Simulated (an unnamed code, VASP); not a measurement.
**HfSi2N4: VASP beside the unnamed code**

One calculation is typed for both programs; each brings its own data sets. How far apart do they land? The cell is taken from a series of runs on this material, whose earlier steps may have relaxed, scaled, displaced or heated it; both programs get it as it stands.

Main program and level: unnamed code; plane waves, with VASP 6.6.1 beside it; PBE0.

## (1) The structure

The cell holds 7 atoms: 1 Hf, 4 N and 2 Si. Its edges and angles: a = 3.045 Å, b = 3.045 Å, c = 37.000 Å, α = 90.0°, β = 90.0°, γ = 120.0°. Vacuum lies along c.

Coordinates:

```xyz
7
Lattice="3.0454 0.0000 0.0000 -1.5227 2.6374 0.0000 0.0000 0.0000 37.0000" Properties=species:S:1:pos:R:3
Hf    0.0000    0.0000   18.5000
N     0.0000    1.7583   19.7253
N     1.5227    0.8791   17.2747
N     1.5227    0.8791   21.9541
N     0.0000    1.7583   15.0459
Si    0.0000    1.7583   21.4766
Si    1.5227    0.8791   15.5234
```

## (2) the unnamed code: single point, PBE0

The unnamed code runs on its PAW soft_1 files.

A single point takes one fixed geometry, so differences don't come from the geometry; what else differs is listed under the comparison.

Input file input.yaml:

```yaml
crystal:
  lattice:
    - [3.0453984534, 0.0, 0.0]
    - [-1.5226992267, 2.6373924253, 0.0]
    - [0.0, 0.0, 37.0]
  atoms:
    - { symbol: Hf, position: [0.0, 0.0, 0.5] }
    - { symbol: "N", position: [0.3333333333, 0.6666666667, 0.5331165169] }
    - { symbol: "N", position: [0.6666666667, 0.3333333333, 0.4668834831] }
    - { symbol: Si, position: [0.3333333333, 0.6666666667, 0.5804491787] }
    - { symbol: Si, position: [0.6666666667, 0.3333333333, 0.4195508213] }
    - { symbol: "N", position: [0.6666666667, 0.3333333333, 0.5933548692] }
    - { symbol: "N", position: [0.3333333333, 0.6666666667, 0.4066451308] }
  periodic: [true, true, false]
kpoints:
  mp_grid: { grid: [6, 6, 1] }
  band_path:
    path: [[0.0, 0.0, 0.0], [0.5, 0.0, 0.0], [0.3333333333, 0.3333333333, 0.0]]
    npoints: 1
hamiltonian:
  xc: pbe0
  pseudopotentials: { kind: paw, paw: { folder: soft_1 } }
scf:
  occupations: { method: fixed }
  n_extra_bands: 6
output:
  eigenvalues: true
  write_density: true
  write_potential: true
  elf: true
  volumetric_format: npy
```

On the command line:

```sh
$ dft run input.yaml --threads 4 --pin off --max-ram 17510MiB --backend cpu --events-out ev --progress --plain --runs-dir out
```

Numbers of over 12 decimals in the logs are rounded to 6 here.

What it wrote:

```text
scf.n_extra_bands = 6 over 27 filled bands (N_el = 54.0): the run solves 33 bands
Engine: dft, aarch64-unknown-linux-gnu
Pseudopotentials: kind: paw
Pseudopotential: Hf, paw, valence charge 26, recommended cutoff 420 eV (normal), soft_1/Hf.paw
Pseudopotential: N, paw, valence charge 5, recommended cutoff 420 eV (normal), soft_1/N.paw
Pseudopotential: Si, paw, valence charge 4, recommended cutoff 420 eV (normal), soft_1/Si.paw
Functional definition: PBE0
  parameter a = 0.25
  parameter kappa = 0.804
  parameter beta = 0.066725
  exchange = (1 - a)*pbe_x(kappa = kappa, mu = beta*pi^2/3) + a*exact_x
  correlation = pbe_c(beta = beta)
davidson cushion auto → on  (no smearing: the cushion is to keep the highest requested band from converging to the state above it; pin scf.eigensolver.cushion to override)
Crystal: 7 atoms, lattice volume = 297.181 Å³
Basis set: ecut = 420 eV, 5775 PW (Γ)
Bands: 33, of which v1, the nominal top of the filled ones, is band 27 counted from 1 (26 counted from 0)
Symmetry: 12 space group operations
Space group: P-3m1 (ITA 164), of the structure as read, at distance tolerance 6.7e-5 Å
k-points: 7 of 36
Non-local potential: Hf, projectors of the file, l = 0: 3, l = 1: 2, l = 2: 2, l = 3: 3
Non-local potential: N, projectors of the file, l = 0: 2, l = 1: 2, l = 2: 1
Non-local potential: Si, projectors of the file, l = 0: 2, l = 1: 2, l = 2: 1
PAW form: soft (Blöchl's): semilocal exchange-correlation on the pseudo side does not see the compensation charge
PAW frozen core: Hf, regenerated for the run's functional, and the local potential with it (the file was generated under x = pbe(κ = 0.804, μ = 0.219515), c = pbe(β = 0.066725))
PAW frozen core: N, regenerated for the run's functional, and the local potential with it (the file was generated under x = pbe(κ = 0.804, μ = 0.219515), c = pbe(β = 0.066725))
PAW frozen core: Si, regenerated for the run's functional, and the local potential with it (the file was generated under x = pbe(κ = 0.804, μ = 0.219515), c = pbe(β = 0.066725))
PAW one-centre angular grid: Hf, 590 points (default); XC on 64 Gauss nodes
PAW one-centre angular grid: N, 110 points (default); XC on 64 Gauss nodes
PAW one-centre angular grid: Si, 110 points (default); XC on 64 Gauss nodes
Initial density: superposition of atomic densities (neutral atoms: chi_scale 0, normalization atom)
Initial wavefunctions: pseudopotential atomic-orbital guess
Functional: x = pbe(κ = 0.804, μ = 0.219515), c = pbe(β = 0.066725), warm-up for x = 0.75 pbe(κ = 0.804, μ = 0.219515) + 0.25 exact, c = pbe(β = 0.066725)
iter 1 solved again at ethr=5.46e-2 eV; its pass at ethr=1.00e-1 eV (dr2=2.95e1 eV) is discarded
SCF iter   1: F=—  HF=-18545.539187 eV  |F-HF|=—  |Δ(HF+E_count)|=         —  Δρ=9.29e-2  dr2=2.93e1  ethr=5.46e-2  ⟨swp⟩=2.3  Hψ=1282  notcnv=0
preconditioner: auto → none  [insulator: Δε(μ)=3.161 eV  Ē_g=15.838 eV  n_scr=24 (ndim 8)  ℏωp=15.5 eV  f_vac=0.716]
SCF iter   2: F=—  HF=-18539.340961 eV  |F-HF|=—  |Δ(HF+E_count)|=    6.20e0  Δρ=5.91e-2  dr2=9.54e0  ethr=5.43e-2  ⟨swp⟩=4.1  Hψ=653  notcnv=0  defer=1
SCF iter   3: F=—  HF=-18537.391590 eV  |F-HF|=—  |Δ(HF+E_count)|=    1.95e0  Δρ=1.64e-2  dr2=1.35e0  ethr=1.77e-2  ⟨swp⟩=4.3  Hψ=614  notcnv=0  defer=2
SCF iter   4: F=—  HF=-18537.189634 eV  |F-HF|=—  |Δ(HF+E_count)|=   2.02e-1  Δρ=1.11e-2  dr2=2.02e-1  ethr=2.50e-3  ⟨swp⟩=3.9  Hψ=580  notcnv=0  defer=2
SCF iter   5: F=—  HF=-18537.209439 eV  |F-HF|=—  |Δ(HF+E_count)|=   1.98e-2  Δρ=5.65e-3  dr2=1.13e-1  ethr=3.75e-4  ⟨swp⟩=4.6  Hψ=656  notcnv=0  defer=2
iter 6 solved again at ethr=2.05e-5 eV; its pass at ethr=2.09e-4 eV (dr2=1.11e-2 eV) is discarded
SCF iter   6: F=—  HF=-18537.185915 eV  |F-HF|=—  |Δ(HF+E_count)|=   2.35e-2  Δρ=1.39e-3  dr2=1.01e-2  ethr=2.05e-5  ⟨swp⟩=4.3  Hψ=1126  notcnv=0  defer=2
eigensolver tolerance schedule: the retry pair's looser diagonalisation over-reported the residual by 0.10 of it (diagonalisation noise at 0.11 of the residual, at the tolerance the schedule requests for it); recorded, not acted on — ethr = c·dr2/N_el stays at c = 1.0e-1
SCF iter   7: F=—  HF=-18537.183687 eV  |F-HF|=—  |Δ(HF+E_count)|=   2.23e-3  Δρ=2.98e-4  dr2=3.04e-4  ethr=1.87e-5  ⟨swp⟩=4.0  Hψ=608  notcnv=0  defer=1
SCF iter   8: F=—  HF=-18537.183747 eV  |F-HF|=—  |Δ(HF+E_count)|=   5.98e-5  Δρ=1.66e-4  dr2=1.65e-4  ethr=5.63e-7  ⟨swp⟩=5.3  Hψ=816  notcnv=0  defer=2
[...]
SCF 1 stopped early in 9 iterations: F = -18537.183697 eV  dr2 = 1.83e-5
  greatest PAW one-centre occupation: 0.999 electrons in one spin orbital (limit 2), on the Hf atom at site 0 (counted from 0), in its partial waves of l = 0
Initial density: handed on by an earlier stage of this run
Initial wavefunctions: those handed on with the density
Functional: x = 0.75 pbe(κ = 0.804, μ = 0.219515) + 0.25 exact, c = pbe(β = 0.066725)
Frozen-core exchange: fock
[...]
preconditioner: auto → none  [insulator: Δε(μ)=2.905 eV  Ē_g=16.387 eV  n_scr=24 (ndim 8)  ℏωp=14.6 eV  f_vac=0.725]
[...]
SCF iter   3: F=—  HF=-18536.632059 eV  |F-HF|=—  |Δ(HF+E_count)|=   3.14e-3  Δρ=4.57e-4  dr2=4.68e-3  ethr=3.39e-7  ⟨swp⟩=5.9  Hψ=987  notcnv=0  defer=5
SCF iter   4: F=—  HF=-18536.664791 eV  |F-HF|=—  |Δ(HF+E_count)|=   3.27e-2  Δρ=7.71e-4  dr2=2.26e-3  ethr=3.39e-7  ⟨swp⟩=6.7  Hψ=1068  notcnv=0  defer=8
SCF iter   5: F=—  HF=-18536.663841 eV  |F-HF|=—  |Δ(HF+E_count)|=   9.50e-4  Δρ=1.31e-4  dr2=2.21e-4  ethr=3.39e-7  ⟨swp⟩=4.7  Hψ=876  notcnv=0
SCF iter   6: F=—  HF=-18536.664677 eV  |F-HF|=—  |Δ(HF+E_count)|=   8.36e-4  Δρ=1.85e-4  dr2=1.50e-4  ethr=1.29e-7  ⟨swp⟩=6.0  Hψ=889  notcnv=0  defer=1
SCF iter   7: F=-18536.664630 eV  HF=-18536.664634 eV  |F-HF|=3.02e-6  |Δ(HF+E_count)|=   4.39e-5  Δρ=2.00e-5  dr2=1.28e-5  ethr=1.29e-7  ⟨swp⟩=4.0  Hψ=642  notcnv=0
SCF 2 stopped early in 7 iterations: F = -18536.664630 eV  dr2 = 1.28e-5
  greatest PAW one-centre occupation: 1.001 electrons in one spin orbital (limit 2), on the Hf atom at site 0 (counted from 0), in its partial waves of l = 0
hybrid outer 1: dexx = +3.748e-2 eV, tail = 1.05e-3 eV
Frozen-core exchange: fock
SCF iter   1: F=—  HF=-18536.664241 eV  |F-HF|=—  |Δ(HF+E_count)|=         —  Δρ=4.06e-5  dr2=3.97e-6  ethr=9.71e-6  ⟨swp⟩=3.3  Hψ=522  notcnv=0
preconditioner: auto → none  [insulator: Δε(μ)=2.868 eV  Ē_g=16.219 eV  n_scr=24 (ndim 8)  ℏωp=14.6 eV  f_vac=0.726]
SCF iter   2: F=—  HF=-18536.664247 eV  |F-HF|=—  |Δ(HF+E_count)|=   5.70e-6  Δρ=2.50e-5  dr2=3.41e-6  ethr=6.64e-9  ⟨swp⟩=7.0  Hψ=980  notcnv=0  defer=7
iter 3 solved again at ethr=4.42e-10 eV; its pass at ethr=6.09e-9 eV (dr2=2.39e-7 eV) is discarded
SCF iter   3: F=—  HF=-18536.664246 eV  |F-HF|=—  |Δ(HF+E_count)|=   8.76e-7  Δρ=8.78e-6  dr2=2.71e-7  ethr=4.42e-10  ⟨swp⟩=4.0  Hψ=1129  notcnv=0  defer=1
SCF iter   4: F=-18536.664246 eV  HF=-18536.664246 eV  |F-HF|=1.10e-8  |Δ(HF+E_count)|=   4.41e-8  Δρ=1.47e-6  dr2=4.68e-8  ethr=4.41e-10  ⟨swp⟩=4.4  Hψ=619  notcnv=0
SCF 3 converged in 4 iterations: F = -18536.664246 eV  dr2 = 4.68e-8
  greatest PAW one-centre occupation: 1.002 electrons in one spin orbital (limit 2), on the Hf atom at site 0 (counted from 0), in its partial waves of l = 0
hybrid outer 2: dexx = +2.994e-6 eV, tail = 3.29e-7 eV, Δε = 1.12e-2 eV (about 6.55e-4 eV left of the loop's levels)
NSCF: frozen V_eff on 3 k-points
WARN: The output density's exchange-correlation potential varies sharply where the density is thin. Do not read a vacuum level from v_tot or v_xc, or from such a field of the output density. On a cell that repeats whose density bears no net charge and no dipole along the vacuum's axis use v_es (v_loc + v_h of the components); under efield.dipole_correction with no amplitude use v_es + v_field, which holds any externa [...]
hybrid SCF converged: 2 outer / 11 inner (+9 warm-up), last move |dexx| = 2.99e-6 eV, tail = 3.29e-7 eV
Stability not checked: this state was not tested for a lower state beside it, because the functional holds exact exchange (a hybrid, or Hartree-Fock), whose exchange loop this test does not read (fock_operator; see scf.lower_state_search)
Free energy (F): -18536.664246 eV
Frozen-core exchange: fock
Harris-Foulkes:  -18536.664246 eV  (|F-HF|=1.10e-8)
Internal energy: -18536.664246 eV  (E = F + TS)
E sigma→0 (E₀):  -18536.664246 eV
Fermi energy:    -7.500920 eV
--- Per-component energies (eV) ---
  E_band       = -1133.225194
  E_kinetic    = 1015.857983
  E_local      = -237422.920514  (includes V_loc(G=0)·N_el)
  E_nonlocal   = 225.980182
  E_hartree    = 117988.067897
  E_xc         = -478.280366
  E_vxc        = -506.618182  (∫ρ·V_xc dr)
  E_exx        = -204.840118  (= α·E_x^exact, valence–valence)
  E_paw        = -9161.572670  (= ΣΔE_a)
  E_vpaw       = -12.008960  (= ΣTr[D̂ρ^β])
  E_aug_tail   = 0.003512  (compensation charges beyond the density's cutoff)
  E_ewald      = 109500.126430
  E_core_change = 0.913419  (= ΣΔE_core)
  E_smearing   = -0.000000  (= −TS)
  E_closure    = -0.000000  (closes the sum)
  Σ components = -18536.664246   (vs F -18536.664246, Δ=7.28e-12)
--- Band table (eV; the first three rows and the last of 7) ---
  k-point 0: bands = [... 23 lower, -10.0743, -8.8974, -7.5009, -7.5009, -2.5399, -1.5608, -1.5105, -1.5105, ... 2 higher]
  k-point 1: bands = [... 23 lower, -10.0088, -8.8271, -8.7054, -7.9658, -2.7105, -1.3512, -0.6884, -0.6682, ... 2 higher]
  k-point 2: bands = [... 23 lower, -10.0664, -9.1655, -8.5682, -8.2526, -4.0754, -1.4361, -0.7884, 0.2608, ... 2 higher]
  k-point 6: bands = [... 23 lower, -11.1525, -9.2004, -8.6963, -8.6963, -0.6758, -0.6758, -0.6734, 1.2722, ... 2 higher]
  the weakly bound empty levels are not read free of the cell's end (exact_exchange)
```

Elapsed: 53 s, on 4 threads of Arm Neoverse V2, shared host; peak memory 4.2 GiB.

The column dr2 measures how far the density is from self-consistency, as an energy; F and HF (Harris–Foulkes) agree once it is small.

## (3) VASP: single point, PBE0

The same cell, functional and mesh now go to VASP, with its own data sets.

Lines of VASP's logs that name or quote its potential files are left out.

The run reads the wave functions of an earlier VASP run, which isn't shown here.

Input file INCAR:

```
SYSTEM = HfSi2N4
PREC = Accurate
ENCUT = 520
EDIFF = 1E-06
NELM = 100
ISMEAR = 0
SIGMA = 0.01
LREAL = .FALSE.
ALGO = Normal
LHFCALC = .TRUE.
AEXX = 0.25
GGA = PE
LASPH = .TRUE.
NBANDS = 26
PRECFOCK = Fast
LORBIT = 11
LWAVE = .FALSE.
LCHARG = .FALSE.
ISIF = 2
LDIPOL = .TRUE.
IDIPOL = 3
DIPOL = 0.5 0.5 0.5
LVHAR = .TRUE.
```

Input file POSCAR:

```
HfSi2N4
1.0
    3.0453984534      0.0000000000      0.0000000000
   -1.5226992267      2.6373924253      0.0000000000
    0.0000000000      0.0000000000     37.0000000000
Hf N Si
1 4 2
Direct
    0.0000000000      0.0000000000      0.5000000000
    0.3333333333      0.6666666667      0.5331165169
    0.6666666667      0.3333333333      0.4668834831
    0.6666666667      0.3333333333      0.5933548692
    0.3333333333      0.6666666667      0.4066451308
    0.3333333333      0.6666666667      0.5804491787
    0.6666666667      0.3333333333      0.4195508213
```

Input file KPOINTS:

```
Automatic mesh
0
Gamma
6 6 1
0 0 0
```

Potentials, in the order of the species: Hf_pv, N and Si (PBE family, release 64).

On the command line:

```sh
$ export OMP_NUM_THREADS=3
$ mpirun -np 1 vasp_std
```

What it wrote:

```text
[banner, memory and clock lines left out]
running    1 mpi-ranks, on    1 nodes
 distrk:  each k-point on    1 cores,    1 groups
 distr:  one band on    1 cores,    1 groups
 Offloading initialized ...    1 GPUs detected
 POSCAR found type information on POSCAR HfN Si
 POSCAR found :  3 types and       7 ions
 LDA part: xc-table for (Slater+PW92), standard interpolation
 found WAVECAR, reading the header
 POSCAR, INCAR and KPOINTS ok, starting setup
 FFT: planning ... GRIDC
 FFT: planning ... GRID_SOFT
 FFT: planning ... GRID
 reading WAVECAR
 the WAVECAR file was read successfully
 initial charge from wavefunction
 entering main loop
       N       E                     dE             d eps       ncg     rms          rms(c)
DAV:   1    -0.778088799330E+02   -0.77809E+02   -0.15024E+00   428   0.783E+00    0.436E+00
DAV:   2    -0.778229387791E+02   -0.14059E-01   -0.69167E-02   488   0.173E+00    0.322E+00
DAV:   3    -0.778165762744E+02    0.63625E-02   -0.15165E-02   454   0.731E-01    0.236E+00
DAV:   4    -0.778158177452E+02    0.75853E-03   -0.42110E-03   486   0.371E-01    0.168E+00
DAV:   5    -0.778154592984E+02    0.35845E-03   -0.58833E-04   468   0.155E-01    0.102E+00
DAV:   6    -0.778153375507E+02    0.12175E-03   -0.17117E-04   468   0.832E-02    0.588E-01
DAV:   7    -0.778153062000E+02    0.31351E-04   -0.38549E-05   496   0.415E-02    0.342E-01
DAV:   8    -0.778152983069E+02    0.78931E-05   -0.10402E-05   442   0.199E-02    0.206E-01
DAV:   9    -0.778152980098E+02    0.29710E-06   -0.33420E-06   430   0.114E-02
   1 F= -.77815298E+02 E0= -.77815298E+02  d E =-.376651E-19
```

[end of part 1 of 2]

[Lines on the potential files, build, host, timing and source positions are cut from VASP's logs without a mark.]

[Logs are printed without paths, hosts, clocks, repeated set-up lines and the standing remarks that a program may print on its own settings, such as how far it seeks lower states.]

[Hosts, paths, dates, database ids (printed as entryN), source tags and the programs' standing remarks are cut or masked in the printed files.]

[VASP runs that did not converge can be left out without a line of their own.]
